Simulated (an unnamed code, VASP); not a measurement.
# AlRu32 (twin(10-13) boundary in hcp Ru with Al (substitutional)): VASP beside the unnamed code, part 2 of 2

One calculation is typed for both programs; each brings its own data sets. How far apart do they land? Of the first pair: The structure shown is the start of the unnamed-code relaxation below; VASP solves that cell, so the two are compared at the walk's first step.

VASP 6.6.1 and the unnamed code.

So far: The structure; the unnamed code: relaxation, PBE; VASP: single point, PBE, start cell, pair 1.

### Step 4. Comparison

Known differences besides the potentials themselves: the data sets hold 515 valence electrons in the unnamed code (on its PAW soft_1 files) and 451 in VASP; the cutoff is 420 eV in the unnamed code and 400 eV in VASP (PREC = Accurate, projectors in real space). Total energies have different zeros and are not compared.

Forces on 10 of the 33 atoms, those with the largest forces and the largest differences (eV/Å; atoms numbered as in POSCAR):

| atom | unnamed code x, y, z | VASP x, y, z |
| --- | --- | --- |
| Ru1 | -0.149, 0.028, 0.991 | -0.150, 0.025, 0.987 |
| Ru4 | 0.218, -0.033, -0.881 | 0.216, -0.036, -0.885 |
| Ru12 | 0.665, -0.110, 0.801 | 0.668, -0.110, 0.801 |
| Ru13 | -0.272, 0.045, 0.057 | -0.276, 0.045, 0.004 |
| Ru14 | 0.084, -0.016, -0.053 | 0.083, -0.014, 0.000 |
| Ru29 | 0.073, -0.007, 1.068 | 0.073, -0.012, 1.071 |
| Ru30 | 0.665, -0.117, -0.459 | 0.662, -0.109, -0.453 |
| Ru31 | -0.418, 0.066, -0.815 | -0.414, 0.068, -0.809 |
| Ru32 | -0.146, 0.031, -1.097 | -0.149, 0.024, -1.092 |
| Al33 | 0.458, -0.075, 0.901 | 0.458, -0.075, 0.906 |

The forces differ by 8.1 meV/Å r.m.s., which is 2.0 % of the r.m.s. force of 0.398 eV/Å (both taken over all components).

### Step 5. The unnamed code: relaxation, PBE

This run makes the geometry at which the two programs are then compared.

The structure compared here is the end of the unnamed-code relaxation.

This is the run of step 2 again, met here at its other cell.

### Step 6. VASP: single point, PBE, relaxed atoms in a fixed cell, pair 2

The same cell, functional, mesh and smearing now go to VASP, with its own data sets.

INCAR reads:

```
SYSTEM = AlRu32
PREC = Accurate
ENCUT = 400
EDIFF = 1E-06
NELM = 120
ISMEAR = -1
SIGMA = 0.1
LREAL = Auto
ALGO = Normal
GGA = PE
NBANDS = 264
LASPH = .TRUE.
LORBIT = 11
LWAVE = .FALSE.
LCHARG = .FALSE.
ISIF = 2
GGA_COMPAT = .FALSE.
KPAR = 4
```

POSCAR reads:

```
AlRu32
1.0
    8.3417110409      0.0000000000      0.0000000000
    0.4388400416      2.6699762280      0.0000000000
    0.0000000000      0.0000000000     31.6163062302
Ru Al
32 1
Direct
    0.7087855930      0.1039405368      0.1581462415
    0.0061764829      0.9552450919      0.1902757162
    0.4656546609      0.7255060029      0.1967016111
    0.7630455507      0.5768105580      0.2288310859
    0.2225237287      0.3470714690      0.2352569808
    0.5199146185      0.1983760241      0.2673864555
    0.9777092692      0.9694164456      0.2730366827
    0.2760997738      0.8202765363      0.3051454914
    0.7321309856      0.5924849262      0.3137613189
    0.0252160207      0.4455643356      0.3445578751
    0.4865175290      0.2148083936      0.3517284407
    0.7984089063      0.0590393292      0.3848461123
    0.2408519528      0.8378382909      0.3879790122
    0.2420243057      0.8368056072      0.4601318113
    0.7960926477      0.0597268464      0.4632462377
    0.4863625270      0.2146246087      0.4961666034
    0.0249119413      0.4454366403      0.5029743022
    0.7325590026      0.5917481994      0.5343055331
    0.2763893988      0.8196059611      0.5432179411
    0.9786712022      0.9687378474      0.5737019218
    0.5184199138      0.1988918640      0.5810348309
    0.2191936146      0.3481879636      0.6135824551
    0.7630369844      0.5766381143      0.6187983084
    0.4655520342      0.7254217285      0.6520216499
    0.0062496626      0.9548931925      0.6586860050
    0.7084010729      0.1039311211      0.6903281758
    0.2470724968      0.3346289951      0.6972245133
    0.9532467913      0.4813219455      0.7314805905
    0.4941796142      0.7112040130      0.7363993521
    0.2013705920      0.8572516447      0.7661300325
    0.7327816700      0.0916251594      0.7712987281
    0.4335850502      0.2417575512      0.8032333849
    0.5480038127      0.6839645810      0.4237150310
```

KPOINTS reads:

```
Automatic mesh
0
Gamma
3 9 1
0 0 0
```

Potentials, in the order of the species: Ru_pv and Al (PBE family, release 64).

Run with:

```
mpirun -np 4 vasp_std
```

Numbers of over 12 decimals in the logs are rounded to 6 here.

The program printed:

```text
[banner, memory and clock lines left out]
running    4 mpi-ranks, on    1 nodes
[...]
LDA part: xc-table for (Slater+PW92), standard interpolation
 [... a notice as in an earlier step ...]

 POSCAR, INCAR and KPOINTS ok, starting setup
[...]
entering main loop
       N       E                     dE             d eps       ncg     rms          rms(c)
DAV:   1     0.496951993868E+04    0.49695E+04   -0.24961E+05  8776   0.147E+03
DAV:   2    -0.673129989607E+02   -0.50368E+04   -0.48799E+04  7736   0.499E+02
DAV:   3    -0.294908173097E+03   -0.22760E+03   -0.21488E+03 10480   0.944E+01
DAV:   4    -0.310810636650E+03   -0.15902E+02   -0.15371E+02  9616   0.176E+01
[...]
DAV:  44    -0.289310807982E+03   -0.34898E-05   -0.48623E-07  4512   0.257E-03    0.584E-03
DAV:  45    -0.289310811352E+03   -0.33700E-05   -0.36462E-07  4376   0.160E-03    0.378E-03
DAV:  46    -0.289310812130E+03   -0.77761E-06   -0.11614E-07  4112   0.106E-03
   1 F= -.28931081E+03 E0= -.28875622E+03  d E =-.110918E+01
```

OUTCAR, selected parts (step 6):

```text
  Total      -11.6104645     -5.0148926     -6.6684147      1.1066637     -0.0135836      0.0024191
  in kB      -26.4171833    -11.4103390    -15.1725828      2.5179817     -0.0309067      0.0055040
  external PRESSURE =     -17.6667017 kB  Pullay stress =       0.0000000 kB

 POSITION                                       TOTAL-FORCE (eV/Angst)
 -----------------------------------------------------------------------------------
      5.95810      0.27752      5.00000        -0.154381      0.028742      0.984507
      0.47072      2.55048      6.01582        -0.483113      0.076766      0.630391
      4.20274      1.93708      6.21898         0.603538     -0.100216      0.445616
      6.61823      1.54007      7.23479         0.029677     -0.002842     -0.758105
      2.00854      0.92667      7.43796         0.290440     -0.046178     -0.838430
      4.42403      0.52966      8.45377        -0.288115      0.046497     -0.487764
      8.58119      2.58832      8.63241         0.006056     -0.000018      0.007178
      2.66311      2.19012      9.64757        -0.005103      0.000421      0.005730
      6.36723      1.58192      9.91997         0.003099     -0.001300      0.005760
      0.40588      1.18965     10.89365         0.007282     -0.000718     -0.007357
      4.15266      0.57353     11.12035         0.000006     -0.001601      0.001728
      6.68601      0.15763     12.16741        -0.006130      0.001685     -0.006494
      2.37679      2.23701     12.26646        -0.002384     -0.000050     -0.069595
      2.38612      2.23425     14.54767        -0.002104     -0.000454      0.069379
[...]
-----------------------------------------------------------------------------------
    total drift:                                0.000502      0.004032      0.003749

  FREE ENERGIE OF THE ION-ELECTRON SYSTEM (eV)
  ---------------------------------------------------
  free  energy   TOTEN  =      -289.3108121299 eV

  energy  without entropy=     -288.2016337573  energy(sigma->0) =     -288.75622294

[... 1 part as in an earlier step ...]

[... 2 further parts left out ...]
[key lines of the parts left out:]
E-fermi :   6.4644
```

### Step 7. Side by side

What differs besides the data sets and the points named for the pairs above, as far as they apply: the data sets hold 515 valence electrons in the unnamed code (on its PAW soft_1 files) and 451 in VASP. Total energies have different zeros and are not compared.

Forces on 9 of the 33 atoms, those with the largest forces and the largest differences (eV/Å; atoms numbered as in POSCAR):

| atom | unnamed code x, y, z | VASP x, y, z |
| --- | --- | --- |
| Ru1 | -0.154, 0.029, 0.988 | -0.154, 0.029, 0.985 |
| Ru2 | -0.487, 0.076, 0.637 | -0.483, 0.077, 0.630 |
| Ru3 | 0.607, -0.101, 0.452 | 0.604, -0.100, 0.446 |
| Ru4 | 0.031, -0.003, -0.754 | 0.030, -0.003, -0.758 |
| Ru5 | 0.291, -0.049, -0.836 | 0.290, -0.046, -0.838 |
| Ru6 | -0.287, 0.048, -0.491 | -0.288, 0.046, -0.488 |
| Ru13 | 0.000, 0.000, 0.009 | -0.002, 0.000, -0.070 |
| Ru14 | -0.001, 0.000, -0.010 | -0.002, 0.000, 0.069 |
| Ru32 | -0.012, 0.002, -0.011 | -0.013, 0.003, 0.001 |

The forces differ by 12 meV/Å r.m.s., which is 5.9 % of the r.m.s. force of 0.199 eV/Å (both taken over all components).

### Step 8. What came out

- r.m.s. force difference (single point, PBE, start cell, pair 1): 2.0 % of the r.m.s. force
- r.m.s. force difference (single point, PBE, relaxed atoms in a fixed cell, pair 2): 12 meV/Å

What this shows: The r.m.s. force difference is 12 meV/Å (single point, PBE, relaxed atoms in a fixed cell, pair 2), at about the 12 meV/Å picked in this series as the mark of a large difference. The data sets hold unlike numbers of valence electrons (515 in the unnamed code and 451 in VASP), so part of the differences may come from the potentials. Such differences can come from data sets, numerical settings and the points named under the comparisons, not from the functional's error against experiment.

[Lines on the potential files, build, host, timing and source positions are cut from VASP's logs without a mark.]

[Logs are printed without paths, hosts, clocks, repeated set-up lines and the standing remarks that a program may print on its own settings, such as how far it seeks lower states.]

[Hosts, paths, dates, database ids (printed as entryN), source tags and the programs' standing remarks are cut or masked in the printed files.]

[VASP runs that did not converge can be left out without a line of their own.]
